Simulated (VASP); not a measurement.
Level of theory: PBE GGA, VASP's PBE PAW potentials (set 64) (plane waves; VASP 6.6.1).

The input files of a VASP run:

File POSCAR:
```
LiI
1
    0.0000000000     3.0100000000     3.0100000000
    3.0100000000     0.0000000000     3.0100000000
    3.0100000000     3.0100000000     0.0000000000
Li I
1 1
Direct
  0.0000000000   0.0000000000   0.0000000000
  0.5000000000   0.5000000000   0.5000000000
```

File KPOINTS:
```
Automatic
0
Gamma
 6 6 6
0 0 0
```

INCAR:
```
SYSTEM = LiI
ENCUT = 520
ISMEAR = 0
NELM = 100   ! most electronic steps
LREAL = .FALSE.
PREC = Accurate
LASPH = .TRUE.
SIGMA = 0.05   ! width (eV)
GGA = PE
LCHARG = .FALSE.
ALGO = Normal   ! blocked Davidson
LWAVE = .TRUE.
LMAXMIX = 4   ! l cut-off of mixed one-centre charges
EDIFF = 1E-6   ! SCF stop (eV)
```

POTCAR, in this order: Li_sv I (PBE.64 set). Program: vasp_std.

Unless said otherwise, spin-orbit coupling is left out, though it shifts the bands of the heavy elements here.

Predict the energy per atom (σ→0), band gap (on the k-mesh).

The energy per atom (σ→0) is -2.915 eV/atom and the band gap (on the k-mesh) is 4.26 eV.

OSZICAR:
```
...
DAV:   7    -0.582941436440E+01   -0.51566E-02   -0.32374E-02   361   0.116E+00    0.322E-01
DAV:   8    -0.583018502189E+01   -0.77066E-03   -0.38242E-03   317   0.454E-01    0.621E-02
DAV:   9    -0.583020014994E+01   -0.15128E-04   -0.10349E-04   413   0.929E-02    0.528E-02
DAV:  10    -0.583019668448E+01    0.34655E-05   -0.32490E-05   328   0.421E-02    0.392E-02
DAV:  11    -0.583021000544E+01   -0.13321E-04   -0.25662E-05   316   0.394E-02    0.102E-02
DAV:  12    -0.583021385311E+01   -0.38477E-05   -0.65383E-07   340   0.744E-03    0.189E-03
DAV:  13    -0.583021402108E+01   -0.16797E-06   -0.18267E-07   184   0.379E-03
   1 F= -.58302140E+01 E0= -.58302140E+01  d E =-.160051E-22
```

The compound is LiI in the rock salt structure. The cell was not relaxed at this level.
